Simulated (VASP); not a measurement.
Calculation: revPBE GGA, VASP's PBE PAW potentials (set 64) (plane waves; VASP).

A VASP calculation is set up with these files.

### KPOINTS
```
k-points along high-symmetry lines
10
Line-mode
Reciprocal
  0.000000   0.000000   0.000000 ! GAMMA
  0.500000  -0.000000   0.000000 ! M

  0.500000  -0.000000   0.000000 ! M
  0.333333   0.333333   0.000000 ! K

  0.333333   0.333333   0.000000 ! K
  0.000000   0.000000   0.000000 ! GAMMA

  0.000000   0.000000   0.000000 ! GAMMA
  0.000000   0.000000   0.500000 ! A

  0.000000   0.000000   0.500000 ! A
  0.500000  -0.000000   0.500000 ! L

  0.500000  -0.000000   0.500000 ! L
  0.333333   0.333333   0.500000 ! H

  0.333333   0.333333   0.500000 ! H
  0.000000   0.000000   0.500000 ! A

  0.500000  -0.000000   0.500000 ! L
  0.500000  -0.000000   0.000000 ! M

  0.333333   0.333333   0.500000 ! H
  0.333333   0.333333   0.000000 ! K
```

**INCAR**
```
# general
SYSTEM  = PbI2
PREC    = Accurate
ENCUT   = 520
LREAL   = .FALSE.
LASPH   = .TRUE.
ICHARG  = 11

# electronic loop
EDIFF   = 1E-7
NELM    = 100
ALGO    = Normal
LMAXMIX = 4

# smearing
ISMEAR  = 0
SIGMA   = 0.05

# functional
GGA     = RE

# output
LWAVE   = .FALSE.
LCHARG  = .FALSE.
LORBIT  = 11
```

**POSCAR**
```
PbI2
1
    2.3846903631    -4.1304050489     0.0000000000
    2.3846903631     4.1304050489     0.0000000000
    0.0000000000     0.0000000000     9.0590011332
Pb I
1 2
Direct
  0.0000000000   0.0000000000   0.0000000000
  0.3333330000   0.6666670000   0.2034649358
  0.6666670000   0.3333330000   0.7965350642
```

POTCAR, in this order: Pb_d I (PBE.64 set). Program: vasp_std. Read from the step before: CHGCAR.

The run wrote:

OUTCAR:
```
 ion  position               nearest neighbor table
   1  0.000  0.000  0.000-   2 3.31   3 3.31   3 3.31   2 3.31   3 3.31   2 3.31
   2  0.333  0.667  0.203-   1 3.31   1 3.31   1 3.31
   3  0.667  0.333  0.797-   1 3.31   1 3.31   1 3.31
  LATTYP: Found a hexagonal cell.
 ALAT       =     4.7693808818
 C/A-ratio  =     1.8994081953
 Subroutine PRICEL returns:
 Original cell was already a primitive cell.
 Subroutine GETGRP returns: Found 12 space group operations
The static configuration has the point symmetry D_3d.
The dynamic configuration has the point symmetry D_3d.
 Subroutine INISYM returns: Found 12 space group operations
   k-points           NKPTS =     90   k-points in BZ     NKDIM =     90   number of bands    NBANDS=     18
   number of dos      NEDOS =    301   number of ions     NIONS =      3
   total plane-waves  NPLWV =  90720
   dimension x,y,z NGX =    36 NGY =   36 NGZ =   70
   dimension x,y,z NGXF=    72 NGYF=   72 NGZF=  140
   ions per type =               1   2
   PREC   = accura    normal or accurate (medium, high low for compatibility)
   ISTART =      0    job   : 0-new  1-cont  2-samecut
   ICHARG =     11    charge: 1-file 2-atom 10-const
   ISPIN  =      1    spin polarized calculation?
   LNONCOLLINEAR =      F non collinear calculations
   LSORBIT =      F    spin-orbit coupling
   INIWAV =      1    electr: 0-lowe 1-rand  2-diag
   ENCUT  =  520.0 eV  38.22 Ry    6.18 a.u.   8.87  8.87 16.84*2*pi/ulx,y,z
   NELM   =    100;   NELMIN=  2; NELMDL= -5     # of ELM steps
   EDIFF  = 0.1E-06   stopping-criterion for ELM
   LREAL  =      F    real-space projection
   NLSPLINE    = F    spline interpolate recip. space projectors
   LMAXMIX     =    4 max onsite mixed and CHGCAR
   VOSKOWN=      0    Vosko Wilk Nusair interpolation
   EDIFFG = 0.1E-05   stopping-criterion for IOM
   NSW    =      0    number of steps for IOM
   NBLOCK =      1;   KBLOCK =      1    inner block; outer block
   IBRION =     -1    ionic relax: 0-MD 1-quasi-New 2-CG
   NFREE  =      0    steps in history (QN), initial steepest desc. (CG)
   ISIF   =      2    stress and relaxation
   ISYM   =      2    0-nonsym 1-usesym 2-fastsym
...
```

**OSZICAR**
```
       N       E                     dE             d eps       ncg     rms          rms(c)
DAV:   1     0.231701090974E+03    0.23170E+03   -0.11314E+04  3240   0.128E+03
DAV:   2     0.129826350935E+02   -0.21872E+03   -0.21418E+03  4086   0.308E+02
DAV:   3    -0.695691556142E+01   -0.19940E+02   -0.19850E+02  4088   0.104E+02
DAV:   4    -0.765250340353E+01   -0.69559E+00   -0.69489E+00  4374   0.270E+01
DAV:   5    -0.766514925087E+01   -0.12646E-01   -0.12645E-01  4162   0.285E+00
DAV:   6    -0.766545122611E+01   -0.30198E-03   -0.30197E-03  4494   0.438E-01
DAV:   7    -0.766545592063E+01   -0.46945E-05   -0.46945E-05  4218   0.549E-02
DAV:   8    -0.766545601700E+01   -0.96371E-07   -0.96345E-07  4512   0.842E-03
   1 F= -.76654560E+01 E0= -.76654560E+01  d E =-.235660E-14
```

### OUTCAR
```
 val. band max:       -0.2694536275   @ k =   0.1111   0.1111   0.5000

 cond. band min:       2.2858277797   @ k =   0.0000   0.0000   0.5000



 k-point     1 :       0.0000    0.0000    0.0000
  band No.  band energies     occupation
      1     -16.2149      2.00000
      2     -16.2102      2.00000
      3     -16.2102      2.00000
      4     -16.2026      2.00000
      5     -16.2026      2.00000
      6     -11.6392      2.00000
      7     -11.1913      2.00000
      8      -6.6863      2.00000
      9      -0.9484      2.00000
     10      -0.9483      2.00000
     11      -0.8722      2.00000
     12      -0.7397      2.00000
     13      -0.7397      2.00000
     14      -0.6758      2.00000
     15       2.3276      0.00000
     16       3.1951      0.00000
     17       3.1951      0.00000
     18       5.5663      0.00000

 k-point     2 :       0.0556    0.0000    0.0000
  band No.  band energies     occupation
      1     -16.2147      2.00000
      2     -16.2109      2.00000
      3     -16.2102      2.00000
      4     -16.2026      2.00000
      5     -16.2023      2.00000
      6     -11.6288      2.00000
      7     -11.1863      2.00000
      8      -6.6996      2.00000
      9      -1.1109      2.00000
     10      -0.9940      2.00000
     11      -0.8768      2.00000
     12      -0.7918      2.00000
     13      -0.7214      2.00000
     14      -0.5494      2.00000
     15       2.4097      0.00000
     16       3.1716      0.00000
     17       3.2237      0.00000
     18       5.6560      0.00000

 k-point     3 :       0.1111    0.0000    0.0000
  band No.  band energies     occupation
      1     -16.2143      2.00000
      2     -16.2129      2.00000
      3     -16.2100      2.00000
      4     -16.2027      2.00000
      5     -16.2015      2.00000
      6     -11.5980      2.00000
      7     -11.1720      2.00000
      8      -6.7387      2.00000
      9      -1.3699      2.00000
     10      -1.0970      2.00000
...
```

The density is held fixed in this step, so its total energy and stress have no physical meaning. Without a dispersion term in the relaxation, distances and binding between the weakly bound layers, chains or molecules are unreliable, and so is what depends on them. Unless said otherwise, spin-orbit coupling is left out, though it shifts the bands of the heavy elements here.

The compound is PbI2 in the 1T layered structure. It was relaxed first, which changed the volume by +42 %.
